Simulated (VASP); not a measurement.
VASP runs on Tm (hcp) share one base input (PBE GGA, plane waves, VASP's PBE PAW potentials (set 64)) and change the settings named in each case.

### INCAR
```
PREC = Accurate
ENCUT = 400
LASPH = .True.   # aspherical one-centre terms
SIGMA = 0.1   # width (eV)
ALGO = Normal   # blocked Davidson
SYSTEM = Tm
LCHARG = .False.
GGA = PE
LMAXMIX = 6
EDIFF = 1E-6   # SCF stop (eV)
LWAVE = .False.
LREAL = .False.   # projection in real space or not
ISMEAR = 1
NELM = 100   # most electronic steps
ISIF = 2   # forces and stress, cell fixed
```

### KPOINTS
```
Automatic mesh
0
Gamma
11 11 6
0 0 0
```

### POSCAR
```
Tm
11.3220
  0.1594594595  -0.2761919272   0.0000000000
  0.1594594595   0.2761919272   0.0000000000
  0.0000000000   0.0000000000   0.5000000000
Tm
2
Direct
  0.3333330000   0.6666670000   0.2500000000
  0.6666670000   0.3333330000   0.7500000000
```

POTCAR, in this order: Tm_3 (PBE.64 set). Program: vasp_std.

```json
[
 {"change": "base run", "E(σ→0) (eV/atom)": "-4.4668", "−TS (eV)": "0.0031", "electronic steps": "11"},
 {"change": "ALGO = Fast", "E(σ→0) (eV/atom)": "-4.4668", "−TS (eV)": "0.0031", "electronic steps": "12"},
 {"change": "ALGO = VeryFast", "E(σ→0) (eV/atom)": "-4.3810", "−TS (eV)": "0.0024", "electronic steps": "99"},
 {"change": "ALGO = All", "E(σ→0) (eV/atom)": "-4.4668", "−TS (eV)": "0.0031", "electronic steps": "16"},
 {"change": "ALGO = Damped", "E(σ→0) (eV/atom)": "-4.4668", "−TS (eV)": "0.0031", "electronic steps": "31"},
 {"change": "ALGO = Conjugate", "E(σ→0) (eV/atom)": "-4.4668", "−TS (eV)": "0.0031", "electronic steps": "16"}
]
```
The run with ALGO = VeryFast (RMM-DIIS only) ended on a wrong, higher electronic solution after 99 steps: the other five runs agree on a lower energy for the same cell and settings. Its energy is a failure of the solver, not a property of Tm.

The 4f electrons are frozen in the core of the lanthanide potential, so 4f levels and their magnetism are missing.

Left out are runs that ran out of time, are held back, or changed the cell or the kind of run, fixed moments of cells without a moment, rows past the twelfth, gaps on odd meshes, pressures of charged cells and columns that move by less than the noise.

The compound is Tm in the hcp structure. The cell was not relaxed at this level.
